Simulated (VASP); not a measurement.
# Nb2CCl2 in VASP: notebook

One slab, Nb2CCl2, is run at these levels: PBE+D3(BJ); tasks: single point.

Everything below comes from runs of VASP 6.6.1. Logs are shortened: lines on timing, memory, paths and dates and some standing lists are left out, and cuts for length are marked.

### Step 1. Starting point

The cell holds a slab with vacuum, 5 atoms: a = 3.292 Å, b = 3.292 Å, c = 35.889 Å, α = 90.00°, β = 90.00°, γ = 120.00°.

The cell was built by a generator and needn't be a form met in nature.

### Step 2. Single point, PBE+D3(BJ)

The input, INCAR:

```
SYSTEM = Nb2CCl2
  PREC = Accurate
  ENCUT = 520
  EDIFF = 1E-7
  ISMEAR = 0
  SIGMA = 0.1
  LREAL = .False.
  LASPH = .True.
  NELM = 80
  ALGO = Fast
  ISIF = 2
  LWAVE = .False.
  LCHARG = .False.
  LDIPOL = .True.
  IDIPOL = 3
  DIPOL = 0.5 0.5 0.474
  GGA = PE
  IVDW = 12
  NBANDS = 30
```

The input, KPOINTS:

```
regular mesh
0
Gamma
  12 12 1
  0 0 0
```

The input, POSCAR:

```
Nb2CCl2
1.0
    3.2921145054      0.0000000000      0.0000000000
   -1.6460572527      2.8510547938      0.0000000000
    0.0000000000      0.0000000000     35.8890763664
Nb C Cl
2 1 2
Direct
    0.3333333333      0.6666666667      0.5038462931
    0.6666666667      0.3333333333      0.4435171791
    0.0000000000      0.0000000000      0.4736817361
    0.6666666667      0.3333333333      0.5539494918
    0.3333333333      0.6666666667      0.3934139804
```

Potentials or basis: VASP PAW PBE potentials, release 64 (Nb_sv, C, Cl).

Started as:

```console
> cat potpaw_PBE.64/Nb_sv/POTCAR potpaw_PBE.64/C/POTCAR potpaw_PBE.64/Cl/POTCAR > POTCAR
> mpirun -np 1 vasp_std > vasp.out
```

OUTCAR:

```text
SYSTEM = Nb2CCl2
   PREC = Accurate
   ENCUT = 520
   EDIFF = 1E-7
   ISMEAR = 0
   LREAL = .False.
   LASPH = .True.
   NELM = 80
   ISIF = 2
   GGA = PE
   IVDW = 12
 IVDW          = 12

 ion  position               nearest neighbor table
   1  0.333  0.667  0.504-   3 2.19   3 2.19   3 2.19   4 2.62   4 2.62   4 2.62   2 2.88   2 2.88
                             2 2.88
   2  0.667  0.333  0.444-   3 2.19   3 2.19   3 2.19   5 2.62   5 2.62   5 2.62   1 2.88   1 2.88
                             1 2.88
   3  0.000  0.000  0.474-   1 2.19   2 2.19   1 2.19   2 2.19   2 2.19   1 2.19
   4  0.667  0.333  0.554-   1 2.62   1 2.62   1 2.62
   5  0.333  0.667  0.393-   2 2.62   2 2.62   2 2.62

  LATTYP: Found a hexagonal cell.
 ALAT       =     3.2921145054
 C/A-ratio  =    10.9015273641

  Lattice vectors:

 A1 = (   3.2921145054,   0.0000000000,   0.0000000000)
 A2 = (  -1.6460572527,   2.8510547938,   0.0000000000)
 A3 = (   0.0000000000,   0.0000000000,  35.8890763664)

Analysis of symmetry for initial positions (statically):
=====================================================================
 Subroutine PRICEL returns:
 Original cell was already a primitive cell.

 Routine SETGRP: Setting up the symmetry group for a
 hexagonal supercell.

 Subroutine GETGRP returns: Found 12 space group operations
 (whereof  6 operations were pure point group operations)
 out of a pool of 24 trial point group operations.

The static configuration has the point symmetry C_3v.
 The point group associated with its full space group is D_3d.

Analysis of symmetry for dynamics (positions and initial velocities):
=====================================================================
 Subroutine PRICEL returns:
 Original cell was already a primitive cell.

 Routine SETGRP: Setting up the symmetry group for a
 hexagonal supercell.

 Subroutine GETGRP returns: Found 12 space group operations
 (whereof  6 operations were pure point group operations)
 out of a pool of 24 trial point group operations.

The dynamic configuration has the point symmetry C_3v.
 The point group associated with its full space group is D_3d.

 Subroutine INISYM returns: Found 12 space group operations
 (whereof  6 operations are pure point group operations),
 and found     1 'primitive' translations

----------------------------------------------------------------------------------------

                                     Primitive cell

  volume of cell :     336.8548

  direct lattice vectors                    reciprocal lattice vectors
     3.292114505  0.000000000  0.000000000     0.303756142  0.175373690  0.000000000
    -1.646057253  2.851054794  0.000000000     0.000000000  0.350747380  0.000000000
     0.000000000  0.000000000 35.889076366     0.000000000  0.000000000  0.027863632

  length of vectors
     3.292114505  3.292114505 35.889076366     0.350747380  0.350747380  0.027863632

  position of ions in fractional coordinates (direct lattice)
     0.333333333  0.666666667  0.503846293
     0.666666667  0.333333333  0.443517179
     0.000000000  0.000000000  0.473681736
     0.666666667  0.333333333  0.553949492
     0.333333333  0.666666667  0.393413980

  ion indices of the primitive-cell ions
   primitive index   ion index
                 1           1
                 2           2
                 3           3
                 4           4
                 5           5

----------------------------------------------------------------------------------------

 KPOINTS: regular mesh

Automatic generation of k-mesh.
 Grid dimensions read from file:
 generate k-points for:   12   12    1

 Generating k-lattice:

  Cartesian coordinates                     Fractional coordinates (reciprocal lattice)
     0.025313012  0.014614474  0.000000000     0.083333333  0.000000000  0.000000000
     0.000000000  0.029228948  0.000000000     0.000000000  0.083333333  0.000000000
     0.000000000  0.000000000  0.027863632     0.000000000  0.000000000  1.000000000

  Length of vectors
     0.029228948  0.029228948  0.027863632

  Shift w.r.t. Gamma in fractional coordinates (k-lattice)
     0.000000000  0.000000000  0.000000000

 Subroutine IBZKPT returns following result:
 ===========================================

 Found     19 irreducible k-points:

 Following reciprocal coordinates:
            Coordinates               Weight
  0.000000  0.000000  0.000000      1.000000
  0.083333  0.000000  0.000000      6.000000
  0.166667  0.000000  0.000000      6.000000
  0.250000  0.000000  0.000000      6.000000
  0.333333  0.000000  0.000000      6.000000
  0.416667  0.000000  0.000000      6.000000
[... 11 lines left out ...]
  0.333333  0.250000  0.000000     12.000000
  0.333333  0.333333  0.000000      2.000000
   k-points           NKPTS =     19   k-points in BZ     NKDIM =     19   number of bands    NBANDS=     30
   number of dos      NEDOS =    301   number of ions     NIONS =      5
   total plane-waves  NPLWV = 155520
   dimension x,y,z NGX =    24 NGY =   24 NGZ =  270
   dimension x,y,z NGXF=    48 NGYF=   48 NGZF=  540
   ions per type =               2   1   2
   NGX,Y,Z   is equivalent  to a cutoff of  12.12, 12.12, 12.51 a.u.
   NGXF,Y,Z  is equivalent  to a cutoff of  24.24, 24.24, 25.01 a.u.
 SYSTEM =  Nb2CCl2
   PREC   = accura    normal or accurate (medium, high low for compatibility)
   ISTART =      0    job   : 0-new  1-cont  2-samecut
   ICHARG =      2    charge: 1-file 2-atom 10-const
   ISPIN  =      1    spin polarized calculation?
   LNONCOLLINEAR =      F non collinear calculations
   LSORBIT =      F    spin-orbit coupling
   LASPH  =      T    aspherical Exc in radial PAW
   ENCUT  =  520.0 eV  38.22 Ry    6.18 a.u.   6.12  6.12 66.73*2*pi/ulx,y,z
   NELM   =     80;   NELMIN=  2; NELMDL= -5     # of ELM steps
   EDIFF  = 0.1E-06   stopping-criterion for ELM
   LREAL  =      F    real-space projection
   EDIFFG = 0.1E-05   stopping-criterion for IOM
   NSW    =      0    number of steps for IOM
   IBRION =     -1    ionic relax: 0-MD 1-quasi-New 2-CG
   NFREE  =      0    steps in history (QN), initial steepest desc. (CG)
   ISIF   =      2    stress and relaxation
   ISYM   =      2    0-nonsym 1-usesym 2-fastsym
   POTIM  = 0.5000    time-step for ionic-motion
   TEBEG  =    0.0;   TEEND  =   0.0 temperature during run
   PSTRESS=    0.0 pullay stress
   NELECT =      44.0000    total number of electrons
   NUPDOWN=      -1.0000    fix difference up-down
   EMIN   =  10.00;   EMAX   =-10.00  energy-range for DOS
   EFERMI =   0.00;   METHOD = LEGACY
   ISMEAR =     0;   SIGMA  =   0.10  broadening in eV -4-tet -1-fermi 0-gaus
   EFERMI_NEDOS =   21; number of points for ismear=-14 and -15
   IALGO  =     68    algorithm
   IMIX   =      4    mixing-type and parameters
     AMIX     =   0.40;   BMIX     =  1.00
     AMIX_MAG =   1.60;   BMIX_MAG =  1.00
  volume/ion in A,a.u.               =      67.37       454.64
  Fermi-wavevector in a.u.,A,eV,Ry     =   0.830637  1.569677  9.387454  0.689958
  Thomas-Fermi vector in A             =   1.943388
   LORBIT       =      0    0 simple, 1 ext, 2 COOP (PROOUT), +10 PAW based schemes
   GGA     = PE    functional components
   LHFCALC =     F    Hartree Fock is set to
   AEXX    =    0.0000 exact exchange contribution
   IVDW    =    12    specifies the selected vdW correction
   LEPSILON=     F    determine dielectric tensor
   LRPA    =     F    only Hartree local field effects (RPA)
 non-spin polarized calculation
 RMM-DIIS sequential band-by-band and
 Gauss-broadening in eV      SIGMA  =   0.10
  energy-cutoff  :      520.00
  volume of cell :      336.85
 maximum number of plane-waves:      9144
   NGX = 13   NGY = 13   NGZ =133

 number of electron      44.0000004 magnetization

 dipolmoment           0.000000      0.000000     -0.000011 electrons x Angstroem

 Free energy of the ion-electron system (eV)
  ---------------------------------------------------
  ext. energy  EPLUGINS =         0.00000000
  ---------------------------------------------------
  free energy    TOTEN  =       -38.39502637 eV

  energy without entropy =      -38.38858661  energy(sigma->0) =      -38.39180649

 E-fermi :  -0.9091     XC(G=0):  -2.9706

 val. band max:       -1.1237332160   @ k =   0.2500   0.0000   0.0000
 cond. band min:      -0.8954343348   @ k =   0.1667   0.0833   0.0000
 fundamental gap:      0.2282988813
 Fermi energy:        -0.9091189245

 k-point     1 :       0.0000    0.0000    0.0000
  band No.  band energies     occupation
      1     -56.9153      2.00000
      2     -56.7629      2.00000
      3     -33.4091      2.00000
      4     -32.8189      2.00000
      5     -32.8189      2.00000
      6     -32.6799      2.00000
[... 22 lines left out ...]
     29       2.4023      0.00000
     30       2.8466      0.00000

 k-point     2 :       0.0833    0.0000    0.0000
  band No.  band energies     occupation
      1     -56.9101      2.00000
      2     -56.7623      2.00000
      3     -33.4005      2.00000
      4     -32.8734      2.00000
      5     -32.8328      2.00000
      6     -32.6903      2.00000
[... 22 lines left out ...]
     29       2.6289      0.00000
     30       3.0359      0.00000

 k-point     3 :       0.1667    0.0000    0.0000
  band No.  band energies     occupation
      1     -56.8956      2.00000
      2     -56.7611      2.00000
      3     -33.3793      2.00000
      4     -32.9895      2.00000
      5     -32.8681      2.00000
      6     -32.7495      2.00000
[... 517 lines left out ...]
     29       3.3445      0.00000
     30       3.6727      0.00000

 k-point    19 :       0.3333    0.3333    0.0000
  band No.  band energies     occupation
      1     -56.7904      2.00000
      2     -56.7904      2.00000
      3     -33.2691      2.00000
      4     -33.2691      2.00000
      5     -33.2606      2.00000
      6     -32.8683      2.00000
[... 22 lines left out ...]
     29       3.2053      0.00000
     30       3.9537      0.00000

------------------------ aborting loop because EDIFF is reached ----------------------------------------

 vacuum level on the upper side and lower side of the slab       (xc-potential included)        -0.193        -0.192

 Edisp (eV)   -1.67768

 E8    (eV) :    -0.7460

  FORCE on cell =-STRESS in cart. coord.  units (eV):
  Direction    XX          YY          ZZ          XY          YZ          ZX
  --------------------------------------------------------------------------------------
  -------------------------------------------------------------------------------------
  Total      -0.27082    -0.27082    -0.25410     0.00000     0.00000     0.00000
  in kB      -1.28808    -1.28808    -1.20855     0.00000     0.00000     0.00000
  external pressure =       -1.26 kB  Pullay stress =        0.00 kB

 VOLUME and BASIS-vectors are now :
 -----------------------------------------------------------------------------
  energy-cutoff  :      520.00
  volume of cell :      336.85
      direct lattice vectors                 reciprocal lattice vectors
     3.292114505  0.000000000  0.000000000     0.303756142  0.175373690  0.000000000
    -1.646057253  2.851054794  0.000000000     0.000000000  0.350747380  0.000000000
     0.000000000  0.000000000 35.889076366     0.000000000  0.000000000  0.027863632

 POSITION                                       TOTAL-FORCE (eV/Angst)
 -----------------------------------------------------------------------------------
     -0.00000      1.90070     18.08258         0.000000      0.000000     -0.017246
      1.64606      0.95035     15.91742        -0.000000     -0.000000      0.017246
      0.00000      0.00000     17.00000        -0.000000      0.000000      0.000000
      1.64606      0.95035     19.88074         0.000000     -0.000000     -0.014167
     -0.00000      1.90070     14.11926        -0.000000      0.000000      0.014167
 -----------------------------------------------------------------------------------
    total drift:                                0.000000      0.000000     -0.000305

  FREE ENERGIE OF THE ION-ELECTRON SYSTEM (eV)
  ---------------------------------------------------
  free  energy   TOTEN  =       -40.0727092158 eV

  energy  without entropy=      -40.0662694633  energy(sigma->0) =      -40.06948934

 vacuum level on the upper side and lower side of the slab         2.969         2.971
```

It took 23 min on 1 thread of AMD EPYC 7R13 (Zen 3), shared host; peak memory 0.46 GiB.

Results:

```yaml
Free_energy: -40.0727 eV
Largest_force: 0.017 eV/Å
Band_gap_on_the_k_mesh: none (metal or under the smearing width)
Dispersion_energy_per_atom: -0.336 eV
```

Forces on the atoms (eV/Å):
```
Nb   0.000  0.000 -0.017
Nb   0.000  0.000  0.017
C    0.000  0.000  0.000
Cl   0.000  0.000 -0.014
Cl   0.000  0.000  0.014
```

### Step 3. Single point, PBE+D3(BJ)

The input, INCAR:

```
SYSTEM = Nb2CCl2
ALGO = Fast
DIPOL = 0.5 0.5 0.474
EDIFF = 1E-6
ENCUT = 520
GGA = PE
IDIPOL = 3
ISIF = 2
ISMEAR = 0
IVDW = 12
LASPH = .TRUE.
LCHARG = .FALSE.
LDIPOL = .TRUE.
LREAL = .FALSE.
LWAVE = .FALSE.
NBANDS = 30
NELM = 60
PREC = Accurate
SIGMA = 0.1
```

The input, KPOINTS:

```
k-points
0
G
  12 12 1
  0 0 0
```

The input, POSCAR:

```
Nb2CCl2
1.0
    3.2938862312      0.0000000000      0.0000000000
   -1.6469431156      2.8525891534      0.0000000000
    0.0000000000      0.0000000000     35.8890763664
Nb C Cl
2 1 2
Direct
    0.3333333333      0.6666666667      0.5037617320
    0.6666666667      0.3333333333      0.4436017402
    0.0000000000      0.0000000000      0.4736817361
    0.6666666667      0.3333333333      0.5538864795
    0.3333333333      0.6666666667      0.3934769927
```

Potentials or basis: VASP PAW PBE potentials, release 64 (Nb_sv, C, Cl).

Started as:

```console
> cat potpaw_PBE.64/Nb_sv/POTCAR potpaw_PBE.64/C/POTCAR potpaw_PBE.64/Cl/POTCAR > POTCAR
> mpirun -np 1 vasp_std > vasp.out
```

Wall time 15 min (1 thread of AMD EPYC 7R13 (Zen 3), shared host); peak memory 0.46 GiB.

The run converged. Its results:

```
Free energy                : -40.0725 eV
Largest force              : 0.056 eV/Å
Band gap on the k mesh     : none (metal or under the smearing width)
Dispersion energy per atom : -0.335 eV
```

Forces on the atoms (eV/Å):
```
Nb   0.000  0.000  0.056
Nb   0.000  0.000 -0.056
C    0.000  0.000  0.000
Cl   0.000  0.000 -0.028
Cl   0.000  0.000  0.028
```

Levels at points of the mesh, in eV from the Fermi level:
```csv
k point,band 20,band 21,band 22,band 23,band 24,band 25
"(0.00, 0.00, 0.00)",-3.23,-1.72,-1.72,-0.46,0.93,0.93
"(0.50, 0.00, 0.00)",-3.75,-3.56,1.01,1.28,1.74,1.78
```

### Step 4. Single point, PBE+D3(BJ)

This run uses another cell than the first one, of 59.37 Å³/atom, 0.881 times its volume.

The input, INCAR:

```
PREC = Accurate
ENCUT = 520
EDIFF = 1E-6
ISMEAR = 0
SIGMA = 0.1
LREAL = F
LASPH = T
NELM = 100
ALGO = Normal
ISIF = 2
LWAVE = F
LCHARG = F
LDIPOL = T
IDIPOL = 3
DIPOL = 0.5 0.5 0.500
GGA = PE
IVDW = 12
NBANDS = 30
```

The input, KPOINTS:

```
Automatic mesh
0
Gamma
  6 6 1
```

The input, POSCAR:

```
Nb2CCl2
1.0
    3.1751200000      0.0000000000      0.0000000000
   -1.5875600000      2.7497345801      0.0000000000
    0.0000000000      0.0000000000     34.0000000000
Nb C Cl
2 1 2
Direct
    0.3333333333      0.6666666667      0.5376566355
    0.6666666667      0.3333333333      0.4623433645
    0.0000000000      0.0000000000      0.5000000000
    0.6666666667      0.3333333333      0.5888902674
    0.3333333333      0.6666666667      0.4111097326
```

Started as:

```console
> cat potpaw_PBE.64/Nb_sv/POTCAR potpaw_PBE.64/C/POTCAR potpaw_PBE.64/Cl/POTCAR > POTCAR
> mpirun -np 1 vasp_std > vasp.out
```

It took 2.6 min on 1 thread of AMD EPYC 7R13 (Zen 3), shared host; peak memory 0.38 GiB.

It converged, with:

```yaml
Free_energy: -39.1753 eV
Largest_force: 2.767 eV/Å
Band_gap_on_the_k_mesh: none (metal or under the smearing width)
Dispersion_energy_per_atom: -0.347 eV
```

Forces on the atoms (eV/Å):
```
Nb   0.000  0.000 -2.767
Nb   0.000  0.000  2.767
C    0.000  0.000  0.000
Cl   0.000  0.000  0.874
Cl   0.000  0.000 -0.874
```

Levels at points of the mesh, in eV from the Fermi level:
```tsv
k point	band 18	band 19	band 20	band 21	band 22	band 23	band 24	band 25	band 26	band 27
(0.00, 0.00, 0.00)	-4.55	-3.07	-3.07	-1.97	-1.19	-1.19	0.58	0.58	0.66	0.66
(0.50, 0.00, 0.00)	-5.29	-4.43	-3.77	-3.52	-0.02	1.77	1.87	1.93	2.39	2.40
```

Caveat: the k mesh is coarse (spacing up to 0.38 Å⁻¹), so the values aren't converged.

### Step 5. The runs side by side

| cell | k mesh | mesh quality | gap on the mesh (eV) | largest force (eV/Å) |
| --- | --- | --- | --- | --- |
| P-3m1, 67.37 Å³/atom | 12 × 12 × 1 | not flagged | none | 0.02 |
| P-3m1, 67.44 Å³/atom | 12 × 12 × 1 | not flagged | none | 0.06 |
| P-3m1, 59.37 Å³/atom | 6 × 6 × 1 | coarse | none | 2.77 |

Alike in all rows: task single point; level PBE+D3(BJ); potentials or basis VASP PAW PBE potentials, release 64 (Nb_sv, C, Cl); no spin polarisation; cutoff (eV) 520; smearing gaussian 0.1 eV.

Caveats: some runs use coarse meshes.

Absolute energies hang on the potentials; compare differences alone.
